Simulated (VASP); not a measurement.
Given:

```
Al36HN36
1.0
    4.69327    -8.12898     0.00000
    4.69327     8.12898     0.00000
    0.00000     0.00000    10.01920
Al N H
36 36 1
Direct
  0.22222   0.11111   0.25000
  0.11111   0.22222   0.00000
  0.22470   0.11198   0.75319
  0.11768   0.22463   0.50333
  0.22222   0.44444   0.25000
  0.11111   0.55556   0.00000
  0.22416   0.45255   0.75381
  0.11111   0.55556   0.50000
  0.22222   0.77778   0.25000
  0.11111   0.88889   0.00000
  0.22222   0.77778   0.75000
  0.11111   0.88889   0.50000
  0.55556   0.11111   0.25000
  0.44444   0.22222   0.00000
  0.55556   0.11111   0.75000
  0.44212   0.21997   0.49674
  0.55556   0.44444   0.25000
  0.44444   0.55556   0.00000
  0.55054   0.43887   0.75361
  0.44926   0.55508   0.49795
  0.55556   0.77778   0.25000
  0.44444   0.88889   0.00000
  0.55556   0.77778   0.75000
  0.44444   0.88889   0.50000
  0.88889   0.11111   0.25000
  0.77778   0.22222   0.00000
  0.88889   0.11111   0.75000
  0.77778   0.22222   0.50000
  0.88889   0.44444   0.25000
  0.77778   0.55556   0.00000
  0.88889   0.44444   0.75000
  0.77778   0.55556   0.50000
  0.88889   0.77778   0.25000
  0.77778   0.88889   0.00000
  0.88889   0.77778   0.75000
  0.77778   0.88889   0.50000
  0.22395   0.11720   0.43678
  0.11111   0.22222   0.19100
  0.22222   0.11111   0.94100
  0.11005   0.22462   0.69094
  0.21737   0.44466   0.43711
  0.11111   0.55556   0.19100
  0.22222   0.44444   0.94100
  0.11111   0.55556   0.69100
  0.22222   0.77778   0.44100
  0.11111   0.88889   0.19100
  0.22222   0.77778   0.94100
  0.11111   0.88889   0.69100
  0.55556   0.11111   0.44100
  0.44444   0.22222   0.19100
  0.55556   0.11111   0.94100
  0.44638   0.22621   0.69165
  0.55643   0.44045   0.44584
  0.44444   0.55556   0.19100
  0.55556   0.44444   0.94100
  0.44931   0.55994   0.68641
  0.55556   0.77778   0.44100
  0.44444   0.88889   0.19100
  0.55556   0.77778   0.94100
  0.44444   0.88889   0.69100
  0.88889   0.11111   0.44100
  0.77778   0.22222   0.19100
  0.88889   0.11111   0.94100
  0.77778   0.22222   0.69100
  0.88889   0.44444   0.44100
  0.77778   0.55556   0.19100
  0.88889   0.44444   0.94100
  0.77778   0.55556   0.69100
  0.88889   0.77778   0.44100
  0.77778   0.88889   0.19100
  0.88889   0.77778   0.94100
  0.77778   0.88889   0.69100
  0.32961   0.33202   0.60204
```
Cell charge -1.

The numbers are results of PBE GGA, VASP's PBE PAW potentials (set 64) (plane waves; VASP), not measurements. Run with PREC = Normal, LREAL = Auto, ISYM = 0, NELECT = 290.0, EDIFF = 1E-5, 400 eV cut-off, 1×1×1 Γ-centred mesh, Gaussian smearing of 0.050 eV, potentials Al N H.

The cell is charged, with a uniform compensating background. The supercell is sampled at Γ alone, which is coarse: total energies, pressure and levels can be off, energies of defects by several tenths of an eV.

**Question.** The ions are relaxed. Predict the relaxed structure.

**Answer.** 
```
Al36HN36
1.0
    4.69327    -8.12898     0.00000
    4.69327     8.12898     0.00000
    0.00000     0.00000    10.01920
Al N H
36 36 1
Direct
  0.22137   0.10938   0.24728
  0.11034   0.22209   0.99935
  0.22271   0.11223   0.75115
  0.12769   0.23076   0.50378
  0.22147   0.44567   0.24725
  0.11069   0.55629   0.99894
  0.22276   0.44443   0.75119
  0.11073   0.55635   0.49873
  0.22168   0.77762   0.25038
  0.11067   0.88813   0.99891
  0.22297   0.77844   0.74898
  0.11076   0.88812   0.49867
  0.55476   0.11207   0.25383
  0.44492   0.22189   0.99932
  0.55662   0.11043   0.75127
  0.43638   0.23060   0.50374
  0.55751   0.44544   0.24728
  0.44498   0.55659   0.99932
  0.55481   0.44425   0.75119
  0.43644   0.53938   0.50378
  0.55480   0.77608   0.25383
  0.44497   0.88928   0.00223
  0.55671   0.78002   0.75126
  0.44497   0.88926   0.50009
  0.89083   0.11215   0.25385
  0.77760   0.22192   0.00222
  0.88715   0.11047   0.75130
  0.77774   0.22204   0.50004
  0.88927   0.44518   0.25037
  0.77884   0.55619   0.99895
  0.88865   0.44405   0.74900
  0.77896   0.55626   0.49874
  0.88925   0.77752   0.25041
  0.77765   0.88932   0.00225
  0.88865   0.77836   0.74903
  0.77777   0.88931   0.50006
  0.21736   0.10139   0.43417
  0.11101   0.22234   0.18978
  0.22190   0.11065   0.94246
  0.10698   0.22046   0.69781
  0.21751   0.44963   0.43418
  0.11009   0.55682   0.18871
  0.22201   0.44510   0.94247
  0.11134   0.55574   0.69113
  0.22197   0.77778   0.44140
  0.11009   0.88683   0.18870
  0.22320   0.77851   0.94046
  0.11134   0.88944   0.69111
  0.55357   0.11340   0.44463
  0.44465   0.22209   0.18975
  0.55647   0.11040   0.94317
  0.44669   0.22031   0.69783
  0.56557   0.44951   0.43417
  0.44471   0.55595   0.18973
  0.55631   0.44492   0.94249
  0.44674   0.56008   0.69779
  0.55358   0.77370   0.44464
  0.44453   0.88897   0.19363
  0.55653   0.77968   0.94316
  0.44480   0.88928   0.69202
  0.89336   0.11349   0.44466
  0.77786   0.22229   0.19362
  0.88727   0.11044   0.94319
  0.77778   0.22223   0.69199
  0.88923   0.44504   0.44137
  0.78003   0.55671   0.18874
  0.88849   0.44371   0.94048
  0.77764   0.55569   0.69115
  0.88921   0.77771   0.44137
  0.77792   0.88905   0.19365
  0.88848   0.77839   0.94048
  0.77781   0.88933   0.69203
  0.33348   0.33357   0.56330
```
Cell charge -1.

**Question.** How much energy does the relaxation gain?

**Answer.** The energy (σ→0) changes by -25.4 meV/atom, in 16 ionic steps.

The cell is a supercell with a defect, built from AlN (wurtzite): H_i, charge -1. The run is not spin-polarised, so no state with unpaired spins was tried.
